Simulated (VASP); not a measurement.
Runs of VASP 6.6.1 on CuRe3. All rows change the cell; the cell of one of them follows. It takes space group Pm-3m (No. 221, cubic). Conventional cell: a = 4.024 Å, b = 4.024 Å, c = 4.024 Å, α = 90.00°, β = 90.00°, γ = 90.00°. Around Cu (site symmetry m-3m) lie 12 Re at 2.85 Å. Re (site symmetry 4/mmm) is surrounded by 4 Cu at 2.85 Å and 8 Re at 2.85 Å. The cell was built by a generator and needn't be a form met in nature.

| task | cell | k mesh | cutoff (eV) | mesh quality | gap on the mesh (eV) | pressure (GPa) | relaxed volume (Å³/atom) |
| --- | --- | --- | --- | --- | --- | --- | --- |
| single point | species swapped into the TaCo3 type (Pm-3m, No. 221) | 4 × 4 × 4 | 520 | coarse | none | -31.9 | - |
| relaxation of cell and atoms | relaxed from: species swapped into the TaCo3 type (Pm-3m, No. 221) | 12 × 12 × 12 | 600 | not flagged | none | 0.1 | (a) |
| relaxation of cell and atoms | relaxed from: species swapped into the TaCo3 type (Pm-3m, No. 221) | 4 × 4 × 4 | 600 | coarse | none | 0.1 | 14.16 |
| single point | species swapped into the TaCo3 type (Pm-3m, No. 221) | 12 × 12 × 12 | 520 | not flagged | none | 0.0 | - |

Alike in all rows: level PBE; potentials or basis VASP PAW PBE potentials, release 64 (Cu, Re); no spin polarisation; smearing gaussian 0.1 eV.

Task: Estimate the missing entries.

Result: (a) 14.19.

Caveats: some runs use coarse meshes; the pressure on the cell as given is tens of GPa (some runs).

A k mesh can miss the band edges, and the runs leave out spin-orbit coupling on Re.

A gap of «none» marks a metal or a gap under the smearing width.

Wall-clock times with 4 atoms in the input: PBE single point (2 runs), 24 s to 4 min each; PBE cell relaxation (2 runs), 1.8 to 8.9 min each. They ran on one MPI rank of Intel Xeon Platinum 8259CL (Skylake/Cascade Lake). Launch command: `mpirun -np 1 vasp_std > vasp.out`. Each time covers all that its run computed. The hosts were shared, so the times are rough.
